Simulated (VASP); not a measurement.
**LaB6 with r2SCAN: from relaxation to properties**

What structure does LaB6 take at this level, and what are its properties? The steps: relaxing cell and atoms (r2SCAN), single point with fields (r2SCAN), band structure (r2SCAN), density of states (r2SCAN), zone-centre phonons (r2SCAN), volume scan with r2SCAN and fit for r2SCAN. The start is a cell from a database of measured crystal structures.

Program: VASP 6.6.1. Level of theory: r2SCAN; plane waves and PAW (La, B). Results are calculated unless marked as measured.

### 1. The structure

Before any relaxation, the start is as follows. It takes space group Pm-3m (No. 221, cubic). The conventional cell has a = 4.157 Å, b = 4.157 Å, c = 4.157 Å, α = 90.00°, β = 90.00°, γ = 90.00°. Nearest to La lie 24 B at 3.05 Å. B has 6 B at 1.64 to 2.51 Å and 4 La at 3.05 Å nearest. Farther neighbours are not listed.

As a file:

```
La B
1.0
     4.15700    0.00000    0.00000
     0.00000    4.15700    0.00000
     0.00000    0.00000    4.15700
La B
1 6
Direct
  0.00000 0.00000 0.00000
  0.19750 0.50000 0.50000
  0.50000 0.19750 0.50000
  0.80250 0.50000 0.50000
  0.50000 0.80250 0.50000
  0.50000 0.50000 0.19750
  0.50000 0.50000 0.80250
```

### 2. Relaxing cell and atoms (r2SCAN)

Properties are meant for the cell that this level of theory prefers, so cell and atoms are relaxed first (ISIF = 3) until forces and stress are small; EDIFFG sets the threshold. r2SCAN adds the kinetic-energy density, costs more than a GGA and is run with LASPH.

INCAR

```
SYSTEM = LaB6
PREC = Accurate
ENCUT = 420
EDIFF = 1E-06
NELM = 100
ISMEAR = 0
SIGMA = 0.05
LREAL = .FALSE.
ALGO = Normal
METAGGA = R2SCAN
LASPH = .TRUE.
NBANDS = 21
LORBIT = 11
LWAVE = .FALSE.
LCHARG = .FALSE.
KPAR = 4
IBRION = 2
NSW = 60
ISIF = 3
EDIFFG = -0.01
```

POSCAR

```
LaB6
1.0
    4.1570000000      0.0000000000      0.0000000000
    0.0000000000      4.1570000000      0.0000000000
    0.0000000000      0.0000000000      4.1570000000
La B
1 6
Direct
    0.0000000000      0.0000000000      0.0000000000
    0.1975000000      0.5000000000      0.5000000000
    0.5000000000      0.1975000000      0.5000000000
    0.8025000000      0.5000000000      0.5000000000
    0.5000000000      0.8025000000      0.5000000000
    0.5000000000      0.5000000000      0.1975000000
    0.5000000000      0.5000000000      0.8025000000
```

KPOINTS

```
Automatic mesh
0
Gamma
5 5 5
0 0 0
```

PAW data sets: La and B (PBE family, release 64).

The run is started by

```bash
mpirun -np 4 vasp_std
```

The program printed:

```text
[banner, memory and clock lines left out]
running    4 mpi-ranks, on    1 nodes
 distrk:  each k-point on    1 cores,    4 groups
 distr:  one band on    1 cores,    1 groups

 POSCAR found type information on POSCAR LaB
 POSCAR found :  2 types and       7 ions
|                                                                             |
|               ----> ADVICE to this user running VASP <----                  |
|                                                                             |
|     You enforced a specific xc type in the INCAR file but a different       |
|     [... a line on the potential file left out ...]
|     I HOPE YOU KNOW WHAT YOU ARE DOING!                                     |
|                                                                             |

 LDA part: xc-table for (None), standard interpolation
 POSCAR, INCAR and KPOINTS ok, starting setup
 FFT: planning ... GRIDC
 FFT: planning ... GRID_SOFT
 FFT: planning ... GRID
 WAVECAR not read
 entering main loop
       N       E                     dE             d eps       ncg     rms          rms(c)
DAV:   1     0.175072652448E+03    0.17507E+03   -0.10299E+04   444   0.150E+03
DAV:   2    -0.626252417516E+02   -0.23770E+03   -0.22100E+03   532   0.290E+02
DAV:   3    -0.866689176267E+02   -0.24044E+02   -0.22294E+02   658   0.133E+02
DAV:   4    -0.875569421900E+02   -0.88802E+00   -0.87697E+00   758   0.194E+01
DAV:   5    -0.875970587838E+02   -0.40117E-01   -0.40047E-01   614   0.338E+00    0.914E+00
DAV:   6    -0.783883885544E+02    0.92087E+01   -0.77220E+00   638   0.182E+01    0.508E+00
DAV:   7    -0.781780079534E+02    0.21038E+00   -0.50805E+00   715   0.132E+01    0.179E+00
DAV:   8    -0.782664800542E+02   -0.88472E-01   -0.19902E+00   763   0.129E+01    0.144E+00
DAV:   9    -0.781843814460E+02    0.82099E-01   -0.19120E-01   731   0.334E+00    0.723E-01
DAV:  10    -0.781605087860E+02    0.23873E-01   -0.20843E-01   686   0.351E+00    0.177E-01
DAV:  11    -0.781623533480E+02   -0.18446E-02   -0.10594E-02   707   0.723E-01    0.132E-01
DAV:  12    -0.781619187148E+02    0.43463E-03   -0.10662E-03   718   0.315E-01    0.649E-02
DAV:  13    -0.781617752261E+02    0.14349E-03   -0.13347E-03   715   0.270E-01    0.147E-02
DAV:  14    -0.781617869040E+02   -0.11678E-04   -0.71439E-05   734   0.610E-02    0.140E-02
DAV:  15    -0.781617957503E+02   -0.88463E-05   -0.47014E-05   611   0.374E-02    0.939E-03
DAV:  16    -0.781617979507E+02   -0.22004E-05   -0.27279E-05   752   0.362E-02    0.437E-03
DAV:  17    -0.781617985657E+02   -0.61504E-06   -0.21228E-06   583   0.789E-03
   1 F= -.78161799E+02 E0= -.78158497E+02  d E =-.781618E+02
 curvature:   0.00 expect dE= 0.000E+00 dE for cont linesearch  0.000E+00
 trial: gam= 0.00000 g(F)=  0.122E+00 g(S)=  0.354E-02 ort = 0.000E+00 (trialstep = 0.100E+01)
 search vector abs. value=  0.125E+00
 bond charge predicted
       N       E                     dE             d eps       ncg     rms          rms(c)
DAV:   1    -0.781107136482E+02    0.51084E-01   -0.92768E+00   480   0.171E+01    0.111E+00
DAV:   2    -0.781104090784E+02    0.30457E-03   -0.40984E-01   691   0.551E+00    0.623E-01
DAV:   3    -0.780980097052E+02    0.12399E-01   -0.13103E-01   672   0.222E+00    0.167E-01
DAV:   4    -0.780963001363E+02    0.17096E-02   -0.27395E-02   705   0.134E+00    0.125E-01
DAV:   5    -0.780960617234E+02    0.23841E-03   -0.14361E-03   672   0.275E-01    0.229E-02
DAV:   6    -0.780960815097E+02   -0.19786E-04   -0.17686E-04   771   0.987E-02    0.111E-02
DAV:   7    -0.780960823224E+02   -0.81272E-06   -0.16277E-05   686   0.275E-02    0.551E-03
DAV:   8    -0.780960855451E+02   -0.32227E-05   -0.32782E-06   651   0.153E-02    0.137E-03
DAV:   9    -0.780960858976E+02   -0.35252E-06   -0.19875E-07   308   0.354E-03
   2 F= -.78096086E+02 E0= -.78095013E+02  d E =0.657127E-01
 trial-energy change:    0.065713  1 .order    0.068339   -0.125259    0.261937
 step:   0.3325(harm=  0.3235)  dis= 0.01040  next Energy=   -78.182722 (dE=-0.209E-01)
 bond charge predicted
       N       E                     dE             d eps       ncg     rms          rms(c)
DAV:   1    -0.781874445943E+02   -0.91359E-01   -0.41416E+00   475   0.115E+01    0.728E-01
DAV:   2    -0.781891500279E+02   -0.17054E-02   -0.18761E-01   689   0.363E+00    0.420E-01
DAV:   3    -0.781832191788E+02    0.59308E-02   -0.52487E-02   672   0.134E+00    0.988E-02
DAV:   4    -0.781827116906E+02    0.50749E-03   -0.98788E-03   697   0.731E-01    0.836E-02
DAV:   5    -0.781825964332E+02    0.11526E-03   -0.77192E-04   664   0.198E-01    0.115E-02
DAV:   6    -0.781826003212E+02   -0.38880E-05   -0.60259E-05   734   0.566E-02    0.673E-03
DAV:   7    -0.781825993145E+02    0.10067E-05   -0.87240E-06   734   0.187E-02    0.369E-03
DAV:   8    -0.781825985887E+02    0.72579E-06   -0.36764E-06   518   0.126E-02
   3 F= -.78182599E+02 E0= -.78179955E+02  d E =-.208000E-01
 curvature:  -0.16 expect dE=-0.797E-07 dE for cont linesearch -0.371E-07
 trial: gam=-0.00135 g(F)=  0.312E-06 g(S)=  0.181E-06 ort = 0.169E-03 (trialstep = 0.867E+00)
 search vector abs. value=  0.264E-06
 reached required accuracy - stopping structural energy minimisation
```

Wall time 59 s (4 MPI ranks of Intel Xeon Platinum 8259CL at 2.50GHz (Skylake/Cascade Lake), shared host); peak memory 0.66 GiB.

The logs omit lines about the potential files and the build; timing stands in the text.

Parts of OUTCAR (step 2):

```text
ion  position               nearest neighbor table
   1  0.000  0.000  0.000-
   2  0.197  0.500  0.500-   4 1.64   3 1.78   5 1.78   6 1.78   7 1.78
   3  0.500  0.197  0.500-   5 1.64   4 1.78   2 1.78   6 1.78   7 1.78
   4  0.803  0.500  0.500-   2 1.64   3 1.78   5 1.78   6 1.78   7 1.78
   5  0.500  0.803  0.500-   3 1.64   2 1.78   4 1.78   6 1.78   7 1.78
   6  0.500  0.500  0.197-   7 1.64   3 1.78   4 1.78   5 1.78   2 1.78
   7  0.500  0.500  0.803-   6 1.64   3 1.78   4 1.78   5 1.78   2 1.78

  LATTYP: Found a simple cubic cell.
 ALAT       =     4.1570000000

 Subroutine GETGRP returns: Found 48 space group operations
 (whereof 48 operations were pure point group operations)

The static configuration has the point symmetry O_h .

 Found     10 irreducible k-points:

   k-points           NKPTS =     10   k-points in BZ     NKDIM =     10   number of bands    NBANDS=     21

   dimension x,y,z NGX =    28 NGY =   28 NGZ =   28
   dimension x,y,z NGXF=    56 NGYF=   56 NGZF=   56

   ENCUT  =  420.0 eV  30.87 Ry    5.56 a.u.   6.95  6.95  6.95*2*pi/ulx,y,z

   NELECT =      29.0000    total number of electrons

 k-points in reciprocal lattice and weights: Automatic mesh
   0.00000000  0.00000000  0.00000000       0.008
   0.20000000  0.00000000  0.00000000       0.048
   0.40000000  0.00000000  0.00000000       0.048
   0.20000000  0.20000000  0.00000000       0.096
   0.40000000  0.20000000  0.00000000       0.192
   0.40000000  0.40000000  0.00000000       0.096
   0.20000000  0.20000000  0.20000000       0.064
   0.40000000  0.20000000  0.20000000       0.192
   0.40000000  0.40000000  0.20000000       0.192
   0.40000000  0.40000000  0.40000000       0.064

 average (electrostatic) potential at core
       1-101.5365       2 -25.2109       3 -25.2109       4 -25.2109       5 -25.2109
       6 -25.2109       7 -25.2109

 E-fermi :   8.6815

 k-point     1 :       0.0000    0.0000    0.0000
  band No.  band energies     occupation
    ...
     10       1.2381      2.00000
     11       1.2381      2.00000
     12       6.7510      2.00000
     13       6.7510      2.00000
     14       6.7510      2.00000
     15       9.0168      0.00000
     16       9.0168      0.00000
     17       9.0168      0.00000
     18      10.3893      0.00000
     19      10.3893      0.00000
    ...

 k-point     2 :       0.2000    0.0000    0.0000
  band No.  band energies     occupation
    ...
     11       3.0817      2.00000
     12       5.8826      2.00000
     13       5.8826      2.00000
     14       6.8774      2.00000
     15       7.6536      2.00000
     16       9.9655      0.00000
     17       9.9655      0.00000
     18      10.5246      0.00000
     19      10.9119      0.00000
     20      10.9753      0.00000
    ...

 k-point     3 :       0.4000    0.0000    0.0000
  band No.  band energies     occupation
    ...
     11       5.0010      2.00000
     12       5.1211      2.00000
     13       5.1211      2.00000
     14       6.4024      2.00000
     15       7.1098      2.00000
     16      10.4117      0.00000
     17      10.4117      0.00000
     18      10.4989      0.00000
     19      11.0173      0.00000
     20      11.0173      0.00000
    ...

  Total        0.0029598      0.0029598      0.0029598      0.0000000      0.0000000      0.0000000
  in kB        0.0662007      0.0662007      0.0662007      0.0000000      0.0000000      0.0000000
  external PRESSURE =       0.0662007 kB  Pullay stress =       0.0000000 kB

  energy-cutoff  :      420.00
  volume of cell :       71.63
      direct lattice vectors                 reciprocal lattice vectors
     4.153057083  0.000000000 -0.000000000     0.240786481 -0.000000000 -0.000000000
     0.000000000  4.153057083 -0.000000000    -0.000000000  0.240786481 -0.000000000
     0.000000000  0.000000000  4.153057083     0.000000000  0.000000000  0.240786481

 POSITION                                       TOTAL-FORCE (eV/Angst)
 -----------------------------------------------------------------------------------
      0.00000      4.15306     -0.00000        -0.000000      0.000000     -0.000000
      0.83056      2.07653      2.07653         0.001038      0.000000     -0.000000
      2.07653      0.83056      2.07653        -0.000000      0.001038     -0.000000
      3.32249      2.07653      2.07653        -0.001038     -0.000000     -0.000000
      2.07653      3.32249      2.07653        -0.000000     -0.001038     -0.000000
      2.07653      2.07653      0.83056        -0.000000      0.000000      0.001038
      2.07653      2.07653      3.32249        -0.000000     -0.000000     -0.001038
 -----------------------------------------------------------------------------------
    total drift:                               -0.000000     -0.000000      0.000000

  FREE ENERGIE OF THE ION-ELECTRON SYSTEM (eV)
  ---------------------------------------------------
  free  energy   TOTEN  =       -78.1825985887 eV

  energy  without entropy=      -78.1773120049  energy(sigma->0) =      -78.17995530

 reached required accuracy - stopping structural energy minimisation

 total charge
# of ion       s       p       d       f       tot
--------------------------------------------------
    1        1.969   5.690   0.618   0.209   8.485
    2        0.709   1.362   0.000   0.000   2.070
    3        0.709   1.362   0.000   0.000   2.070
    4        0.709   1.362   0.000   0.000   2.070
    5        0.709   1.362   0.000   0.000   2.070
    6        0.709   1.362   0.000   0.000   2.070
    7        0.709   1.362   0.000   0.000   2.070
--------------------------------------------------
tot          6.220  13.860   0.618   0.209  20.907

[... 3 further parts left out ...]
```

This run has no spin polarisation. Its electron count is odd, so without a moment it is a metal by construction. The k-mesh is coarse for a metal. The PAW data sets were made with PBE, which is usual practice but a small mismatch for other functionals. The run keeps the 48 symmetry operations of its start, so it cannot find a distortion of lower symmetry.

The steps of the relaxation:

| step | energy less that of the first step (eV) | largest force (eV/Å) | pressure (GPa) | volume (Å³) |
| --- | --- | --- | --- | --- |
| 1 | 0.0000 | 0.6485 | -0.92 | 71.84 |
| 2 | 0.0657 | 1.3444 | 2.52 | 71.22 |
| 3 | -0.0208 | 0.0010 | 0.01 | 71.63 |

| conventional cell, symmetrised | before | after | change |
| --- | --- | --- | --- |
| a (Å) | 4.157 | 4.153 | -0.1 % |
| b (Å) | 4.157 | 4.153 | -0.1 % |
| c (Å) | 4.157 | 4.153 | -0.1 % |
| volume (Å³/atom) | 10.26 | 10.23 | -0.3 % |

The atoms that moved most (Å, as changes of fractional coordinates times the final cell):

| atom | dx | dy | dz | length |
| --- | --- | --- | --- | --- |
| B2 | 0.010 | 0.000 | 0.000 | 0.010 |
| B3 | 0.000 | 0.010 | 0.000 | 0.010 |
| B6 | 0.000 | 0.000 | 0.010 | 0.010 |
| B4 | -0.010 | 0.000 | 0.000 | 0.010 |
| B7 | 0.000 | 0.000 | -0.010 | 0.010 |
| B5 | 0.000 | -0.010 | 0.000 | 0.010 |

The relaxed structure:

```cif
data_structure
_symmetry_space_group_name_H-M 'P 1'
_symmetry_Int_Tables_number 1
_cell_length_a 4.1531
_cell_length_b 4.1531
_cell_length_c 4.1531
_cell_angle_alpha 90.000
_cell_angle_beta 90.000
_cell_angle_gamma 90.000
_cell_volume 71.63
loop_
_atom_site_label
_atom_site_type_symbol
_atom_site_fract_x
_atom_site_fract_y
_atom_site_fract_z
_atom_site_occupancy
La1 La 0.00000 0.00000 0.00000 1
B2 B 0.19999 0.50000 0.50000 1
B3 B 0.50000 0.19999 0.50000 1
B4 B 0.80001 0.50000 0.50000 1
B5 B 0.50000 0.80001 0.50000 1
B6 B 0.50000 0.50000 0.19999 1
B7 B 0.50000 0.50000 0.80001 1
```

Numbers from this step:

```yaml
electrons: 29
bands: 21
irreducible_k_points: 10
symmetry_operations: 48
free_energy_toten: -78.1826 eV
energy_at_zero_smearing: -78.1800 eV
fermi_energy: 8.681 eV
pressure: 0.006620 GPa
metallic: yes
scf_cycles_over_all_ionic_steps: 34
```

It ends with a largest force of 0.001 eV/Å and a pressure of 0.01 GPa. The volume lies -0.3 % from that of the database's start, which holds the thermal and zero-point expansion of its experiment.

(Continued in part 2 of 6.)

[Lines on the potential files, build, host, timing and source positions are cut from VASP's logs without a mark.]

[Logs are printed without paths, hosts, clocks, repeated set-up lines and the standing remarks that a program may print on its own settings, such as how far it seeks lower states.]

[Hosts, paths, dates, database ids (printed as entryN), source tags and the programs' standing remarks are cut or masked in the printed files.]

[A measured line is paired with the nearest computed mode of its activity, which favours agreement.]

[In band tables of VASP the shares of atoms and orbitals are scaled to a sum of 1 inside the atoms' spheres.]
